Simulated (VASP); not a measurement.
# GaFeO (P1) in VASP: single point with PBE+U

Aim: the single point of GaFeO with PBE+U.

Everything below comes from runs of VASP 6.6.1. Logs are shortened: lines on timing, memory, paths and dates and some standing lists are left out, and cuts for length are marked.

## (1) Starting point

The typed cell holds 6 atoms: a = 3.312 Å, b = 3.302 Å, c = 6.993 Å, α = 90.11°, β = 90.10°, γ = 89.72°.

The cell was built by a generator and needn't be a form met in nature.

## (2) Single point, PBE+U, collinear spin, typed start

INCAR

```
PREC     = Accurate       # precision mode
ENCUT    = 520            # plane-wave cutoff, eV
EDIFF    = 1E-6           # SCF threshold, eV
ISMEAR   = 0              # smearing method
SIGMA    = 0.2434         # smearing width, eV
LREAL    = F              # projectors in reciprocal space
LASPH    = T              # aspherical terms in the spheres
NELM     = 150            # most SCF steps
ALGO     = Normal         # electronic algorithm
ISIF     = 2              # what is computed and relaxed
LWAVE    = F              # write WAVECAR
LCHARG   = F              # write CHGCAR
ISPIN    = 2              # spin polarisation
MAGMOM   = 4 -4 0 0 0 0   # initial moments
LORBIT   = 11             # projections on sites
LMAXMIX  = 4              # l up to which the mixer works
LDAU     = T              # DFT+U
LDAUTYPE = 2            
LDAUL    = 2 -1 -1        # shell
LDAUU    = 6.34 0 0       # U, eV
LDAUJ    = 0 0 0        
LDAUPRINT= 1            
GGA      = PE             # functional
NBANDS   = 40             # bands
NELECT   = 53.0
```

KPOINTS

```
Automatic mesh
0
Gamma
  5 5 3
  0.5 0 0
```

POSCAR

```
GaFeO
1.0
    3.3124690000      0.0080400000     -0.0028200000
    0.0080180000      3.3015620000     -0.0031470000
   -0.0059760000     -0.0066860000      6.9925950000
Fe O Ga
2 2 2
Direct
    0.9927390000      0.5030500000      0.0702070000
    0.5045260000      0.0109960000      0.9265550000
    0.0064980000      0.9982080000      0.9412870000
    0.5000610000      0.4841730000      0.0700610000
    0.9897900000      0.9961320000      0.2989590000
    0.4974940000      0.5096760000      0.7029450000
```

Potentials or basis: VASP PAW PBE potentials, release 64 (Fe, O, Ga_d).

Launch:

```bash
$ cat potpaw_PBE.64/Fe/POTCAR potpaw_PBE.64/O/POTCAR potpaw_PBE.64/Ga_d/POTCAR > POTCAR
$ mpirun -np 1 vasp_std > vasp.out
```

OUTCAR:

```text
PREC = Accurate
   ENCUT = 520
   EDIFF = 1E-6
   ISMEAR = 0
   LREAL = F
   LASPH = T
   NELM = 150
   ISIF = 2
   ISPIN = 2
   LORBIT = 11
   GGA = PE
   NELECT = 53.0

 ion  position               nearest neighbor table
   1  0.993  0.503  0.070-   4 1.63   4 1.68   3 1.87   3 1.89   5 2.28   5 2.32   2 2.51   2 2.53
                             2 2.55   2 2.60
   2  0.505  0.011  0.927-   3 1.65   3 1.67   4 1.86   4 2.01   6 2.27   6 2.27   1 2.51   1 2.53
                             1 2.55   1 2.60
   3  0.006  0.998  0.941-   2 1.65   2 1.67   1 1.87   1 1.89
   4  0.500  0.484  0.070-   1 1.63   1 1.68   2 1.86   2 2.01
   5  0.990  0.996  0.299-   1 2.28   1 2.32
   6  0.497  0.510  0.703-   2 2.27   2 2.27

  LATTYP: Found a triclinic cell.
 ALAT       =     3.3124799577
 B/A-ratio  =     2.3343204849
 C/A-ratio  =     0.9967073848
 COS(alpha) =     0.0003519502
 COS(beta)  =     0.0048565189
 COS(gamma) =     0.4268453671

  Lattice vectors:

 A1 = (  -3.3124690000,  -0.0080400000,   0.0028200000)
 A2 = (  -3.3064930000,  -0.0013540000,  -6.9897750000)
 A3 = (  -0.0080180000,  -3.3015620000,   0.0031470000)

Analysis of symmetry for initial positions (statically):
=====================================================================
 Subroutine PRICEL returns:
 Original cell was already a primitive cell.

 Routine SETGRP: Setting up the symmetry group for a
 triclinic supercell.

 Subroutine GETGRP returns: Found  1 space group operations
 (whereof  1 operations were pure point group operations)
 out of a pool of  2 trial point group operations.

The static configuration has the point symmetry C_1 .

Analysis of symmetry for dynamics (positions and initial velocities):
=====================================================================
 Subroutine PRICEL returns:
 Original cell was already a primitive cell.

 Routine SETGRP: Setting up the symmetry group for a
 triclinic supercell.

 Subroutine GETGRP returns: Found  1 space group operations
 (whereof  1 operations were pure point group operations)
 out of a pool of  2 trial point group operations.

The dynamic configuration has the point symmetry C_1 .

Analysis of structural, dynamic, and magnetic symmetry:
=====================================================================
 Subroutine PRICEL returns:
 Original cell was already a primitive cell.

 Routine SETGRP: Setting up the symmetry group for a
 triclinic supercell.

 Subroutine GETGRP returns: Found  1 space group operations
 (whereof  1 operations were pure point group operations)
 out of a pool of  2 trial point group operations.

The overall configuration has the point symmetry C_1 .

 Subroutine INISYM returns: Found  1 space group operations
 (whereof  1 operations are pure point group operations),
 and found     1 'primitive' translations

----------------------------------------------------------------------------------------

                                     Primitive cell

  volume of cell :      76.4727

  direct lattice vectors                    reciprocal lattice vectors
     3.312469000  0.008040000 -0.002820000     0.301891616 -0.000732913  0.000257301
     0.008018000  3.301562000 -0.003147000    -0.000734924  0.302888997  0.000288981
    -0.005976000 -0.006686000  6.992595000     0.000121417  0.000136019  0.143008659

  length of vectors
     3.312479958  3.301573236  6.992600750     0.301892615  0.302890026  0.143008775

  position of ions in fractional coordinates (direct lattice)
     0.992739000  0.503050000  0.070207000
     0.504526000  0.010996000  0.926555000
     0.006498000  0.998208000  0.941287000
[... 124 lines left out ...]
 NGX is ok and might be reduce to    28
   NGX = 13   NGY = 13   NGZ = 27

 number of electron      52.9999999 magnetization       0.0838577

atom =   1  type =  1  l = 2

 onsite density matrix

spin component  1

  1.0344 -0.0026 -0.0008 -0.0021  0.0004
 -0.0026  0.9820  0.0001  0.0007  0.0006
 -0.0008  0.0001  0.9964 -0.0005 -0.0464
 -0.0021  0.0007 -0.0005  1.0222  0.0016
  0.0004  0.0006 -0.0464  0.0016  1.1679

spin component  2

  0.1083  0.0475  0.0020 -0.0012  0.0030
  0.0475  0.8845  0.0708 -0.0059  0.0178
  0.0020  0.0708  0.2029  0.0033 -0.1711
 -0.0012 -0.0059  0.0033  0.0957 -0.0013
  0.0030  0.0178 -0.1711 -0.0013  0.3679

 occupancies and eigenvectors

  o =  0.0884  v =  0.0000  0.0000  0.0000  0.0000  0.0000  0.0308 -0.0864  0.7985 -0.3338  0.4926      0.0000  0.0000  0.0000  0.0000  0.0000  0.0000  0.0000  0.0000  0.0000  0.0000
  o =  0.0965  v =  0.0000  0.0000  0.0000  0.0000  0.0000 -0.1162  0.0287 -0.2744 -0.9374 -0.1782      0.0000  0.0000  0.0000  0.0000  0.0000  0.0000  0.0000  0.0000  0.0000  0.0000
  o =  0.1055  v =  0.0000  0.0000  0.0000  0.0000  0.0000  0.9909 -0.0549 -0.0575 -0.0990 -0.0456      0.0000  0.0000  0.0000  0.0000  0.0000  0.0000  0.0000  0.0000  0.0000  0.0000
  o =  0.4742  v =  0.0000  0.0000  0.0000  0.0000  0.0000  0.0108  0.0519 -0.5230 -0.0083  0.8506      0.0000  0.0000  0.0000  0.0000  0.0000  0.0000  0.0000  0.0000  0.0000  0.0000
  o =  0.8947  v =  0.0000  0.0000  0.0000  0.0000  0.0000 -0.0602 -0.9930 -0.1016  0.0070 -0.0010      0.0000  0.0000  0.0000  0.0000  0.0000  0.0000  0.0000  0.0000  0.0000  0.0000
  o =  0.9819  v =  0.0482  0.9965 -0.0631 -0.0155 -0.0188  0.0000  0.0000  0.0000  0.0000  0.0000      0.0000  0.0000  0.0000  0.0000  0.0000  0.0000  0.0000  0.0000  0.0000  0.0000
  o =  0.9846  v =  0.0175  0.0651  0.9672  0.0023  0.2448  0.0000  0.0000  0.0000  0.0000  0.0000      0.0000  0.0000  0.0000  0.0000  0.0000  0.0000  0.0000  0.0000  0.0000  0.0000
  o =  1.0219  v =  0.1675  0.0068 -0.0028  0.9858 -0.0120  0.0000  0.0000  0.0000  0.0000  0.0000      0.0000  0.0000  0.0000  0.0000  0.0000  0.0000  0.0000  0.0000  0.0000  0.0000
  o =  1.0349  v =  0.9845 -0.0511 -0.0127 -0.1671 -0.0050  0.0000  0.0000  0.0000  0.0000  0.0000      0.0000  0.0000  0.0000  0.0000  0.0000  0.0000  0.0000  0.0000  0.0000  0.0000
  o =  1.1797  v = -0.0037 -0.0027  0.2456 -0.0105 -0.9693  0.0000  0.0000  0.0000  0.0000  0.0000      0.0000  0.0000  0.0000  0.0000  0.0000  0.0000  0.0000  0.0000  0.0000  0.0000

atom =   2  type =  1  l = 2

 onsite density matrix

spin component  1

  0.1031  0.0117 -0.0059  0.0027  0.0013
  0.0117  0.8181 -0.2205 -0.0096 -0.0581
 -0.0059 -0.2205  0.2605  0.0047 -0.1626
  0.0027 -0.0096  0.0047  0.0924 -0.0013
  0.0013 -0.0581 -0.1626 -0.0013  0.3576

spin component  2

  1.0283  0.0009 -0.0003  0.0034  0.0005
  0.0009  0.9829  0.0077  0.0004 -0.0106
 -0.0003  0.0077  1.0012  0.0001 -0.0558
  0.0034  0.0004  0.0001  1.0189 -0.0012
  0.0005 -0.0106 -0.0558 -0.0012  1.1562

 occupancies and eigenvectors

  o =  0.0774  v =  0.0352  0.2792  0.8034 -0.0345  0.5237  0.0000  0.0000  0.0000  0.0000  0.0000      0.0000  0.0000  0.0000  0.0000  0.0000  0.0000  0.0000  0.0000  0.0000  0.0000
  o =  0.0916  v =  0.2425 -0.0266 -0.0252 -0.9691 -0.0272  0.0000  0.0000  0.0000  0.0000  0.0000      0.0000  0.0000  0.0000  0.0000  0.0000  0.0000  0.0000  0.0000  0.0000  0.0000
  o =  0.1036  v =  0.9694 -0.0184 -0.0143  0.2439 -0.0172  0.0000  0.0000  0.0000  0.0000  0.0000      0.0000  0.0000  0.0000  0.0000  0.0000  0.0000  0.0000  0.0000  0.0000  0.0000
  o =  0.4640  v =  0.0058 -0.1699 -0.4964 -0.0049  0.8513  0.0000  0.0000  0.0000  0.0000  0.0000      0.0000  0.0000  0.0000  0.0000  0.0000  0.0000  0.0000  0.0000  0.0000  0.0000
  o =  0.8951  v = -0.0163 -0.9445  0.3277  0.0132  0.0028  0.0000  0.0000  0.0000  0.0000  0.0000      0.0000  0.0000  0.0000  0.0000  0.0000  0.0000  0.0000  0.0000  0.0000  0.0000
  o =  0.9786  v =  0.0000  0.0000  0.0000  0.0000  0.0000 -0.0161  0.7512 -0.6410 -0.0090 -0.1567      0.0000  0.0000  0.0000  0.0000  0.0000  0.0000  0.0000  0.0000  0.0000  0.0000
  o =  0.9867  v =  0.0000  0.0000  0.0000  0.0000  0.0000 -0.0123  0.6566  0.7032 -0.0002  0.2724      0.0000  0.0000  0.0000  0.0000  0.0000  0.0000  0.0000  0.0000  0.0000  0.0000
  o =  1.0178  v =  0.0000  0.0000  0.0000  0.0000  0.0000  0.3048  0.0001  0.0073 -0.9524 -0.0060      0.0000  0.0000  0.0000  0.0000  0.0000  0.0000  0.0000  0.0000  0.0000  0.0000
  o =  1.0294  v =  0.0000  0.0000  0.0000  0.0000  0.0000 -0.9522 -0.0213  0.0031 -0.3047  0.0002      0.0000  0.0000  0.0000  0.0000  0.0000  0.0000  0.0000  0.0000  0.0000  0.0000
  o =  1.1749  v =  0.0000  0.0000  0.0000  0.0000  0.0000 -0.0031  0.0644  0.3075  0.0074 -0.9493      0.0000  0.0000  0.0000  0.0000  0.0000  0.0000  0.0000  0.0000  0.0000  0.0000

 number of electron      52.9999999 magnetization      -0.0238968

 Free energy of the ion-electron system (eV)
  ---------------------------------------------------
  ext. energy  EPLUGINS =         0.00000000
  ---------------------------------------------------
  free energy    TOTEN  =       -27.57407315 eV

  energy without entropy =      -27.54149988  energy(sigma->0) =      -27.55778652

 E-fermi :   5.8644     XC(G=0): -11.0376

 val. band max:        5.8579992714   @ k =   0.5000  -0.0000  -0.0000
 cond. band min:       5.8755725561   @ k =   0.5000  -0.4000   0.3333
 fundamental gap:      0.0175732847
 Fermi energy:         5.8643855949

 spin component 1

 k-point     1 :       0.1000    0.0000    0.0000
  band No.  band energies     occupation
      1     -17.1844      1.00000
      2     -16.1900      1.00000
      3      -9.2092      1.00000
      4      -9.2054      1.00000
      5      -9.1831      1.00000
      6      -9.1603      1.00000
[... 1961 lines left out ...]
     37      15.0277      0.00000
     38      16.6441      0.00000

 [... further k-points ...]

 [bands above 38 left out]

------------------------ aborting loop because EDIFF is reached ----------------------------------------

  FORCE on cell =-STRESS in cart. coord.  units (eV):
  Direction    XX          YY          ZZ          XY          YZ          ZX
  --------------------------------------------------------------------------------------
  -------------------------------------------------------------------------------------
  Total       39.7493831     22.1084921     11.1585955      0.1685365      1.4125282      0.0808869
  in kB      832.7882514    463.1944202    233.7834340      3.5310029     29.5938411      1.6946588
  external PRESSURE =     509.9220352 kB  Pullay stress =       0.0000000 kB

 VOLUME and BASIS-vectors are now :
 -----------------------------------------------------------------------------
  energy-cutoff  :      520.00
  volume of cell :       76.47
      direct lattice vectors                 reciprocal lattice vectors
     3.312469000  0.008040000 -0.002820000     0.301891616 -0.000732913  0.000257301
     0.008018000  3.301562000 -0.003147000    -0.000734924  0.302888997  0.000288981
    -0.005976000 -0.006686000  6.992595000     0.000121417  0.000136019  0.143008659

 POSITION                                       TOTAL-FORCE (eV/Angst)
 -----------------------------------------------------------------------------------
      3.29203      1.66836      0.48655         1.388739      0.309733      1.869700
      1.66578      0.03417      6.47757         0.350174     -0.611235     -1.654163
      0.02390      3.28940      6.57888        -0.358240     -0.345697     -2.191284
      1.65990      1.60208      0.48697        -1.384713      0.566995      2.411175
      3.28485      3.29475      2.08457         0.039005      0.167025      4.727711
      1.64782      1.68203      4.91240        -0.034965     -0.086821     -5.163138
 -----------------------------------------------------------------------------------
    total drift:                               -0.000658      0.000409      0.000141

  FREE ENERGIE OF THE ION-ELECTRON SYSTEM (eV)
  ---------------------------------------------------
  free  energy   TOTEN  =       -27.5740731526 eV

  energy  without entropy=      -27.5414998789  energy(sigma->0) =      -27.55778652

 total charge

# of ion       s       p       d       tot
------------------------------------------
    1        0.581   0.966   6.795   8.342
    2        0.580   0.940   6.755   8.275
    3        1.589   3.665   0.000   5.254
    4        1.589   3.648   0.000   5.237
    5        1.108   0.434   9.964  11.505
    6        1.112   0.455   9.963  11.530
--------------------------------------------------
tot          6.559  10.108  33.477  50.144

 magnetization (x)

# of ion       s       p       d       tot
------------------------------------------
    1        0.031   0.028   3.525   3.585
    2       -0.031  -0.027  -3.538  -3.596
    3       -0.001  -0.021   0.000  -0.021
    4        0.000   0.011   0.000   0.012
    5        0.019  -0.057   0.002  -0.036
    6       -0.013   0.054  -0.004   0.037
--------------------------------------------------
tot          0.007  -0.013  -0.015  -0.020
```

Run time: 4.3 min. Hardware: 1 thread of Intel Xeon 6975P-C (Granite Rapids), shared host; peak memory 0.34 GiB.

Results:

```yaml
Free_energy: -27.5741 eV
Largest_force: 5.164 eV/Å
Band_gap_on_the_k_mesh: none (metal or under the smearing width)
Net_moment: -0.02 μB per cell
Site_moments: Fe +3.58, -3.60; O -0.02, +0.01; Ga -0.04, +0.04 μB
Valence_electrons_inside_the_program's_atomic_spheres: Fe 8.34, 8.28; O 5.25, 5.24; Ga 11.51, 11.53
```

Forces in eV/Å, atoms in the order of the input:
```
Fe   1.389  0.310  1.870
Fe   0.350 -0.611 -1.654
O   -0.358 -0.346 -2.191
O   -1.385  0.567  2.411
Ga   0.039  0.167  4.728
Ga  -0.035 -0.087 -5.163
```

Levels at points of the mesh, in eV from the Fermi level:
Spin up:
| k point | band 23 | band 24 | band 25 | band 26 | band 27 | band 28 | band 29 | band 30 |
| --- | --- | --- | --- | --- | --- | --- | --- | --- |
| (0.50, 0.00, 0.00) | -3.49 | -3.42 | -1.36 | -1.30 | -0.14 | -0.07 | 1.28 | 2.43 |
Spin down:
| k point | band 23 | band 24 | band 25 | band 26 | band 27 | band 28 | band 29 | band 30 |
| --- | --- | --- | --- | --- | --- | --- | --- | --- |
| (0.50, 0.00, 0.00) | -3.71 | -3.59 | -1.55 | -1.11 | -0.27 | -0.01 | 1.30 | 2.98 |

Eigenvalues of the final occupation matrices:
| site | spin | trace | eigenvalues |
| --- | --- | --- | --- |
| site 1 d | 1 | 5.20 | 0.98 0.98 1.02 1.03 1.18 |
| site 1 d | 2 | 1.66 | 0.09 0.10 0.11 0.47 0.89 |
| site 2 d | 1 | 1.63 | 0.08 0.09 0.10 0.46 0.90 |
| site 2 d | 2 | 5.19 | 0.98 0.99 1.02 1.03 1.18 |

Caveat: the k mesh is coarse (spacing up to 0.38 Å⁻¹), so the values aren't converged; the cell carries a net charge on a neutralising background, which shifts energy and pressure; the cell is charged against a uniform background, so pressure and absolute levels hang on convention; the pressure on the cell as given is tens of GPa; forces of over 1 eV/Å show positions far from the minimum, so gaps and moduli don't describe the material at rest.
